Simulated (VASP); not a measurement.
Method: SCAN meta-GGA, VASP's PBE PAW potentials (set 64) (plane waves; VASP).

The input files of a VASP run:

POSCAR:
```
BAs
1
    0.0000000000     2.3900000000     2.3900000000
    2.3900000000     0.0000000000     2.3900000000
    2.3900000000     2.3900000000     0.0000000000
B As
1 1
Direct
  0.0000000000   0.0000000000   0.0000000000
  0.2500000000   0.2500000000   0.2500000000
```

### KPOINTS
```
Automatic mesh
0
Gamma
9 9 9
0 0 0
```

**INCAR**
```
SYSTEM=BAs
PREC=Accurate; ENCUT=520; LREAL=.FALSE.
LASPH=.TRUE.
EDIFF=1E-6; NELM=100; ALGO=Normal
LMAXMIX=4; LMIXTAU=.TRUE.
ISMEAR=0; SIGMA=0.05
METAGGA=SCAN
IBRION=2; NSW=60; ISIF=3
EDIFFG=-0.01
LWAVE=.FALSE.; LCHARG=.FALSE.
```

POTCAR, in this order: B As (PBE.64 set). Program: vasp_std.

Output

File OUTCAR:
```
 ion  position               nearest neighbor table
   1  0.000  0.000  0.000-   2 2.07   2 2.07   2 2.07   2 2.07
   2  0.250  0.250  0.250-   1 2.07   1 2.07   1 2.07   1 2.07
  LATTYP: Found a face centered cubic cell.
 ALAT       =     4.7800000000
 Subroutine PRICEL returns:
 Original cell was already a primitive cell.
 Subroutine GETGRP returns: Found 24 space group operations
The static configuration has the point symmetry T_d .
The dynamic configuration has the point symmetry T_d .
 Subroutine INISYM returns: Found 24 space group operations
 Subroutine IBZKPT returns following result:
 Found     35 irreducible k-points:

 Following reciprocal coordinates:
            Coordinates               Weight
  0.000000  0.000000  0.000000      1.000000
  0.111111  0.000000  0.000000      8.000000
  0.222222  0.000000  0.000000      8.000000
  0.333333  0.000000  0.000000      8.000000
  0.444444  0.000000  0.000000      8.000000
  0.111111  0.111111  0.000000      6.000000
  0.222222  0.111111  0.000000     24.000000
  0.333333  0.111111  0.000000     24.000000
  0.444444  0.111111  0.000000     24.000000
 -0.444444  0.111111  0.000000     24.000000
 -0.333333  0.111111  0.000000     24.000000
 -0.222222  0.111111  0.000000     24.000000
 -0.111111  0.111111  0.000000     12.000000
  0.222222  0.222222  0.000000      6.000000
  0.333333  0.222222  0.000000     24.000000
  0.444444  0.222222  0.000000     24.000000
 -0.444444  0.222222  0.000000     24.000000
 -0.333333  0.222222  0.000000     24.000000
 -0.222222  0.222222  0.000000     12.000000
  0.333333  0.333333  0.000000      6.000000
  0.444444  0.333333  0.000000     24.000000
 -0.444444  0.333333  0.000000     24.000000
 -0.333333  0.333333  0.000000     12.000000
  0.444444  0.444444  0.000000      6.000000
...
```

### OSZICAR
```
       N       E                     dE             d eps       ncg     rms          rms(c)
DAV:   1    -0.192129062155E+01   -0.19213E+01   -0.41079E+03   560   0.921E+02
DAV:   2    -0.290066312286E+02   -0.27085E+02   -0.26444E+02   848   0.112E+02
DAV:   3    -0.294664202029E+02   -0.45979E+00   -0.45979E+00   672   0.194E+01
DAV:   4    -0.294670863424E+02   -0.66614E-03   -0.66614E-03   800   0.832E-01
DAV:   5    -0.294670865833E+02   -0.24089E-06   -0.24089E-06   656   0.121E-02    0.443E+00
DAV:   6    -0.279767605980E+02    0.14903E+01   -0.12292E+00   736   0.858E+00    0.257E+00
DAV:   7    -0.275231757717E+02    0.45358E+00   -0.39443E-01   664   0.678E+00    0.879E-01
DAV:   8    -0.278150711660E+02   -0.29190E+00   -0.20916E-01   560   0.617E+00    0.293E-01
DAV:   9    -0.278574556212E+02   -0.42384E-01   -0.18266E-01   576   0.655E+00    0.116E-01
DAV:  10    -0.278620113514E+02   -0.45557E-02   -0.19666E-02   656   0.243E+00    0.883E-02
DAV:  11    -0.278693626219E+02   -0.73513E-02   -0.13264E-02   560   0.160E+00    0.888E-02
DAV:  12    -0.278658099442E+02    0.35527E-02   -0.17900E-02   560   0.185E+00    0.266E-02
DAV:  13    -0.278652524615E+02    0.55748E-03   -0.13946E-03   608   0.509E-01    0.107E-02
DAV:  14    -0.278653984159E+02   -0.14595E-03   -0.37787E-04   584   0.314E-01    0.100E-02
DAV:  15    -0.278653987673E+02   -0.35138E-06   -0.19792E-05   728   0.681E-02    0.130E-02
DAV:  16    -0.278653402732E+02    0.58494E-04   -0.19784E-04   560   0.220E-01    0.337E-03
DAV:  17    -0.278653460451E+02   -0.57719E-05   -0.28244E-05   576   0.920E-02    0.255E-03
DAV:  18    -0.278653476025E+02   -0.15574E-05   -0.73244E-07   616   0.136E-02    0.143E-03
DAV:  19    -0.278653475246E+02    0.77945E-07   -0.10102E-06   336   0.154E-02
   1 F= -.27865348E+02 E0= -.27865348E+02  d E =-.278653E+02
```

File OUTCAR:
```
------------------------ aborting loop because EDIFF is reached ----------------------------------------
  FORCE on cell =-STRESS in cart. coord.  units (eV):
  Direction    XX          YY          ZZ          XY          YZ          ZX
  --------------------------------------------------------------------------------------
  Total       -0.0185947     -0.0185947     -0.0185947      0.0000000      0.0000000     -0.0000000
  in kB       -1.0911318     -1.0911318     -1.0911318      0.0000000      0.0000000     -0.0000000
  external PRESSURE =      -1.0911318 kB  Pullay stress =       0.0000000 kB
  volume of cell :       27.30
      direct lattice vectors                 reciprocal lattice vectors
     0.000000000  2.390000000  2.390000000    -0.209205021  0.209205021  0.209205021
     2.390000000  0.000000000  2.390000000     0.209205021 -0.209205021  0.209205021
     2.390000000  2.390000000  0.000000000     0.209205021  0.209205021 -0.209205021
  FREE ENERGIE OF THE ION-ELECTRON SYSTEM (eV)
  ---------------------------------------------------
  free  energy   TOTEN  =       -27.8653475246 eV

  energy  without entropy=      -27.8653475246  energy(sigma->0) =      -27.86534752

 reached required accuracy - stopping structural energy minimisation
```
(Selected blocks of OUTCAR.)

The compound is BAs in the zinc blende structure. The run was set to relax cell and ions with SCAN, but the starting structure already met the stopping criterion, so the cell kept its starting size and a small residual stress.
